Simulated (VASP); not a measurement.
Data:

```
IrGe
1.0
    5.69351     0.00000     0.00000
    0.00000     3.66375     0.00000
    0.00000     0.00000     6.41364
Ge Ir
4 4
Cartesian
  4.59096   2.74781   3.71221
  1.10255   0.91594   2.70142
  3.94930   0.91594   0.50539
  1.74421   2.74781   5.90824
  5.68081   2.74781   1.34340
  0.01270   0.91594   5.07024
  2.85945   0.91594   4.55022
  2.83406   2.74781   1.86342
```

Computed with LDA (Ceperley-Alder, Perdew-Zunger), VASP's LDA PAW potentials (set 64) (plane waves; VASP 6.6.1). Numerical set-up: 300 eV cut-off, 3×5×3 Γ-centred mesh, Fermi-Dirac smearing of 0.10 eV, potentials Ge_d Ir.

At this cut-off the stress carries a Pulay error, which pulls relaxed volumes low.

Q: Give the force on each atom (eV/Å).

A: 
```json
[
 {"atom": "Ge1", "Fx": "-0.168", "Fy": "0.000", "Fz": "0.036"},
 {"atom": "Ge2", "Fx": "0.168", "Fy": "0.000", "Fz": "-0.036"},
 {"atom": "Ge3", "Fx": "0.168", "Fy": "0.000", "Fz": "0.036"},
 {"atom": "Ge4", "Fx": "-0.168", "Fy": "0.000", "Fz": "-0.036"},
 {"atom": "Ir5", "Fx": "0.110", "Fy": "0.000", "Fz": "0.186"},
 {"atom": "Ir6", "Fx": "-0.110", "Fy": "0.000", "Fz": "-0.186"},
 {"atom": "Ir7", "Fx": "-0.110", "Fy": "0.000", "Fz": "0.186"},
 {"atom": "Ir8", "Fx": "0.110", "Fy": "0.000", "Fz": "-0.186"}
]
```

Q: Give the stress tensor in GPa (positive for a compressed cell).

A: 
```
-20.38    0.00    0.00
  0.00  -15.57    0.00
  0.00    0.00  -17.99
```
The pressure is its mean diagonal, -17.98 GPa.

The structure comes from a computed database's GeIr entry; how it stands against other phases isn't given here. The cell was not relaxed at this level. The k-mesh is coarse (spacing up to 0.37 per Å, 2π included), so the numbers may not be converged in it.
